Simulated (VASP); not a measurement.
# Ti12H (a cell with a defect) in VASP: notebook, part 3 of 3

VASP 6.6.1.

### 5 Single point, PBE

File INCAR:

```
SYSTEM = Ti12H
PREC = Accurate ; ENCUT = 520
EDIFF = 1E-7 ; ISMEAR = -1
SIGMA = 0.15 ; LREAL = .FALSE.
LASPH = .TRUE. ; NELM = 80
ALGO = Normal ; ISIF = 2
LWAVE = .FALSE. ; LCHARG = .TRUE.
GGA = PE ; LELF = .TRUE.
LVHAR = .TRUE. ; NBANDS = 84
```

File KPOINTS:

```
regular mesh
0
G
  4 3 5
  0 0 0
```

File POSCAR:

```
Ti12H
1.0
    5.9000000000      0.0000000000      0.0000000000
   -4.4250000000      7.6643250000      0.0000000000
    0.0000000000      0.0000000000      4.6846000000
Ti H
12 1
Direct
    0.0009814768      0.0016745115     -0.0034555779
    0.1672100630      0.2223279937      0.5006822354
   -0.0022051451      0.3318618404      0.0014310720
    0.1621550266      0.5491111089      0.4950742860
   -0.0139633466      0.6616109051      0.0018251291
    0.1636699072      0.8926256389      0.4929370704
    0.5056523537      0.0078948896     -0.0000418392
    0.6674988534      0.2238956464      0.5020345387
    0.5014280127      0.3342396101      0.0063036332
    0.6640729711      0.5523849785      0.5024228323
    0.5062785935      0.6620645654      0.0016385604
    0.6753360302      0.8928991138      0.4928877599
    0.3331457429      0.7773974877      0.6240989626
```

Potentials or basis: VASP PAW PBE potentials, release 64 (Ti_sv, H).

Run with:

```sh
> cat potpaw_PBE.64/Ti_sv/POTCAR potpaw_PBE.64/H/POTCAR > POTCAR
> mpirun -np 1 vasp_std > vasp.out
```

OUTCAR:

```text
SYSTEM = Ti12H
   PREC = Accurate
   ENCUT = 520
   EDIFF = 1E-7
   ISMEAR = -1
   LREAL = .FALSE.
   LASPH = .TRUE.
   NELM = 80
   ISIF = 2
   GGA = PE

 ion  position               nearest neighbor table
   1  0.001  0.002  0.997-  12 2.86   6 2.86   2 2.87  12 2.89   6 2.89   2 2.90
   2  0.167  0.222  0.501-   1 2.87   9 2.88   3 2.89   3 2.90   1 2.90   4 2.91   6 2.91  12 2.91
                             9 2.92
   3  0.998  0.332  0.001-   4 2.85   8 2.88   7 2.89   8 2.89   2 2.89   4 2.90   2 2.90
   4  0.162  0.549  0.495-  13 1.85   3 2.85   3 2.90   8 2.90  11 2.90   5 2.91   2 2.91
   5  0.986  0.662  0.002-  11 2.83  10 2.86  10 2.86   9 2.88   6 2.90   4 2.91
   6  0.164  0.893  0.493-  13 1.85   1 2.86  12 2.88   1 2.89   7 2.90   5 2.90   2 2.91
   7  0.506  0.008  1.000-   8 2.86   8 2.88   3 2.89   6 2.90  12 2.90   9 2.90
   8  0.667  0.224  0.502-   7 2.86   9 2.87   7 2.88   3 2.88   3 2.89   4 2.90   9 2.91  10 2.92

   9  0.501  0.334  0.006-  10 2.86   8 2.87   2 2.88   5 2.88  11 2.89  10 2.89   7 2.90   8 2.91
                             2 2.92
  10  0.664  0.552  0.502-   5 2.86  11 2.86   9 2.86   5 2.86  11 2.87   9 2.89   8 2.92
  11  0.506  0.662  0.002-   5 2.83  10 2.86  10 2.87   9 2.89  12 2.90   4 2.90
  12  0.675  0.893  0.493-  13 1.85   1 2.86   6 2.88   1 2.89   7 2.90  11 2.90   2 2.91
  13  0.333  0.777  0.624-   4 1.85  12 1.85   6 1.85

  LATTYP: Found a simple monoclinic cell.
 ALAT       =     5.9000000000
 B/A-ratio  =     0.7940000000
 C/A-ratio  =     1.3228756849
 COS(beta)  =    -0.1889822323

  Lattice vectors:

 A1 = (   5.9000000000,   0.0000000000,   0.0000000000)
 A2 = (   0.0000000000,   0.0000000000,   4.6846000000)
 A3 = (  -1.4750000000,  -7.6643250000,   0.0000000000)

Analysis of symmetry for initial positions (statically):
=====================================================================
 Subroutine PRICEL returns:
 Original cell was already a primitive cell.

[... 173 lines left out ...]
   LRPA    =     F    only Hartree local field effects (RPA)
 non-spin polarized calculation
  energy-cutoff  :      520.00
  volume of cell :      211.84
 maximum number of plane-waves:      5724
 NGX is ok and might be reduce to    48
   NGX = 21   NGY = 33   NGZ = 17

 number of electron     145.0000004 magnetization

 Free energy of the ion-electron system (eV)
  ---------------------------------------------------
  ext. energy  EPLUGINS =         0.00000000
  ---------------------------------------------------
  free energy    TOTEN  =       -98.05644226 eV

  energy without entropy =      -96.85077172  energy(sigma->0) =      -97.45360699

 E-fermi :   8.1970     XC(G=0): -11.4699

 val. band max:        8.1901864787   @ k =  -0.2500   0.0000   0.4000
 cond. band min:       8.1974040323   @ k =   0.2500   0.0000   0.0000
 fundamental gap:      0.0072175536
 Fermi energy:         8.1969663333

 k-point     1 :       0.0000    0.0000    0.0000
  band No.  band energies     occupation
      1     -48.6271      2.00000
      2     -48.5762      2.00000
      3     -48.5481      2.00000
      4     -48.5291      2.00000
      5     -48.5032      2.00000
      6     -48.4839      2.00000
[... 2077 lines left out ...]
     83       9.1015      0.00480
     84       9.1916      0.00263

 [... further k-points ...]

------------------------ aborting loop because EDIFF is reached ----------------------------------------

  FORCE on cell =-STRESS in cart. coord.  units (eV):
  Direction    XX          YY          ZZ          XY          YZ          ZX
  --------------------------------------------------------------------------------------
  -------------------------------------------------------------------------------------
  Total        0.2325638      0.3901100      0.0259535      0.0393192     -0.0190917     -0.0042721
  in kB        1.7589530      2.9505244      0.1962947      0.2973838     -0.1443965     -0.0323111
  external PRESSURE =       1.6352574 kB  Pullay stress =       0.0000000 kB

 VOLUME and BASIS-vectors are now :
 -----------------------------------------------------------------------------
  energy-cutoff  :      520.00
  volume of cell :      211.84
      direct lattice vectors                 reciprocal lattice vectors
     5.900000000  0.000000000  0.000000000     0.169491525  0.097855976  0.000000000
    -4.425000000  7.664325000  0.000000000     0.000000000  0.130474634  0.000000000
     0.000000000  0.000000000  4.684600000     0.000000000  0.000000000  0.213465397

 POSITION                                       TOTAL-FORCE (eV/Angst)
 -----------------------------------------------------------------------------------
     -0.00162      0.01283      4.66841         0.006980     -0.010873     -0.103528
      0.00274      1.70399      2.34550        -0.001127      0.004258     -0.062352
      4.41850      2.54350      0.00670         0.006839      0.001664     -0.053798
     -1.47310      4.20857      2.31923         0.000495      0.013015     -0.125422
      2.88999      5.07080      0.00855         0.023233      0.014751     -0.041147
     -2.98422      6.84137      2.30921         0.001659     -0.013560     -0.142381
      2.94841      0.06051      4.68440        -0.004835     -0.028247     -0.064757
      2.94750      1.71601      2.35183         0.002632     -0.001826     -0.045847
      1.47942      2.56172      0.02953        -0.010763      0.000325      0.007362
      1.47373      4.23366      2.35365        -0.000757      0.006808     -0.045202
      0.05741      5.07428      0.00768        -0.026195      0.013837     -0.043144
      0.03340      6.84347      2.30898        -0.000766     -0.009437     -0.141463
     -1.47442      5.95823      2.92365         0.002604      0.009285      0.861679
 -----------------------------------------------------------------------------------
    total drift:                                0.000261      0.000038      0.000187

  FREE ENERGIE OF THE ION-ELECTRON SYSTEM (eV)
  ---------------------------------------------------
  free  energy   TOTEN  =       -98.0564422586 eV

  energy  without entropy=      -96.8507717226  energy(sigma->0) =      -97.45360699
```

It took 51 min on 1 thread of Oxide Virtual Turin-like, shared host; peak memory 0.54 GiB.

Results:

| Quantity | Value |
| --- | --- |
| Free energy | -98.0564 eV |
| Pressure | 0.2 GPa |
| Largest force | 0.862 eV/Å |
| Band gap on the k mesh | zero (an odd number of electrons rules out a gap without spin polarisation) |

Forces on the atoms (eV/Å):
```
Ti   0.007 -0.011 -0.104
Ti  -0.001  0.004 -0.062
Ti   0.007  0.002 -0.054
Ti   0.000  0.013 -0.125
Ti   0.023  0.015 -0.041
Ti   0.002 -0.014 -0.142
Ti  -0.005 -0.028 -0.065
Ti   0.003 -0.002 -0.046
Ti  -0.011  0.000  0.007
Ti  -0.001  0.007 -0.045
Ti  -0.026  0.014 -0.043
Ti  -0.001 -0.009 -0.141
H    0.003  0.009  0.862
```

Stress tensor (GPa, compression positive):
```
 0.18  0.03  0.00
 0.03  0.30 -0.01
 0.00 -0.01  0.02
```

Caveat: the highest band is partly filled, so the run has too few bands.

### 6 The runs side by side

| cell | gap on the mesh (eV) | pressure (GPa) | largest force (eV/Å) |
| --- | --- | --- | --- |
| as given, atomic positions A | none | 0.7 | 0.43 |
| as given, atomic positions B | none | 0.2 | 0.86 |
| as given, atomic positions C | none | -0.1 | 0.88 |
| as given, atomic positions D | none | 0.2 | 0.86 |

Alike in all rows: task single point; level PBE; potentials or basis VASP PAW PBE potentials, release 64 (Ti_sv, H); no spin polarisation; k mesh 4 × 3 × 5; cutoff (eV) 520; smearing fermi-dirac 0.15 eV.

Caveats: the highest band is partly filled, so the run has too few bands.

Absolute energies hang on the potentials; compare differences alone.
